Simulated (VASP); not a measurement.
## From an unnamed-code input to VASP: BeSiAs$_{2}$ (strained II-IV-V2 ordering on zincblende lattice)

Unnamed-code input

```yaml
crystal:
  lattice:
    - [1.9051457911, 1.0999364353, 6.2171514886]
    - [-1.9051457911, 1.0999364353, 6.2171514886]
    - [0.0, -2.1998728707, 6.2171514886]
  atoms:
    - { symbol: Be, position: [1.0086303719, 0.0086303719, 0.0086303719] }
    - { symbol: Si, position: [0.4918978711, 0.4918978711, 0.4918978711] }
    - { symbol: As, position: [0.3683029435, 0.3683029435, 0.3683029435] }
    - { symbol: As, position: [0.8811688134, 0.8811688134, 0.8811688134] }
kpoints:
  mp_grid: { grid: [8, 8, 8] }
  band_path:
    path:
      - [0.0, 0.0, 0.0]
      - [-0.5, -0.5, -0.5]
      - [-0.5, -0.1875337148, -0.8124662852]
      - [-0.1875337148, 0.1875337148, -0.5]
      - [0.0, 0.0, -0.5]
      - [0.0, 0.3437668574, -0.3437668574]
      - [-0.3437668574, 0.0, -0.6562331426]
      - [-0.5, 0.0, -0.5]
      - [0.0, 0.5, 0.5]
    npoints: 1
hamiltonian:
  xc: pbe
scf:
  occupations: { method: fermi_dirac, width: 0.02 }
  n_extra_bands: 5
output:
  forces: true
  stress: true
  eigenvalues: true
  write_density: true
  write_potential: true
  elf: true
  volumetric_format: npy
```

Write VASP inputs for this cell and level of theory.



INCAR

```
LASPH = .TRUE.
ENCUT = 520
ISIF = 2
EDIFF = 1E-7
NELM = 120
NSW = 0
GGA = PE
LCHARG = .TRUE.
ISMEAR = -1
LELF = .TRUE.
IBRION = -1
PREC = Accurate
LWAVE = .FALSE.
LREAL = .FALSE.
NBANDS = 16
SIGMA = 0.02
```

KPOINTS

```
KPOINTS created by Atomic Simulation Environment
0
Gamma
8 8 8
0 0 0
```

KPOINTS_OPT

```
special points
9
Reciprocal
0.0000000000 0.0000000000 0.0000000000 1
-0.5000000000 -0.5000000000 -0.5000000000 1
-0.5000000000 -0.1875337148 -0.8124662852 1
-0.1875337148 0.1875337148 -0.5000000000 1
0.0000000000 0.0000000000 -0.5000000000 1
0.0000000000 0.3437668574 -0.3437668574 1
-0.3437668574 0.0000000000 -0.6562331426 1
-0.5000000000 0.0000000000 -0.5000000000 1
0.0000000000 0.5000000000 0.5000000000 1
```

POSCAR

```
Be Si As
 1.0000000000000000
     1.9051457910967664    1.0999364353185335    6.2171514886029486
    -1.9051457910967664    1.0999364353185335    6.2171514886029486
     0.0000000000000000   -2.1998728706870674    6.2171514885941024
 Be  Si  As
   1   1   2
Cartesian
  1.9051457910967666  1.0999364353181020  6.3781204777418994
  0.0000000000000001 -0.0000000000245953  9.1746107455259960
  0.0000000000000000 -0.0000000000184156  6.8693855805263464
 -0.0000000000000001 -0.0000000000440590 16.4350799999586989
```

VASP ran with the recommended PBE PAW datasets (16 valence electrons in the cell). Other inputs would serve too.

```
                             unnamed       VASP
gap between bands v and c    0.04 eV    0.03 eV
         least direct gap    0.21 eV    0.20 eV
                 pressure   -0.5 GPa   -0.3 GPa
            largest force  0.26 eV/Å  0.29 eV/Å
```

The two codes use different PAW datasets and cutoffs. VASP's cell holds 16 valence electrons and the unnamed code's 36. The unnamed code's stress includes a Pulay correction; VASP's doesn't.

The PBE single point behind this (4 atoms in its input) took 3.5 min of wall time on one MPI rank of Intel Xeon Platinum 8488C. Launch command: `mpirun -np 1 vasp_std`. The host was shared, so the time is rough.
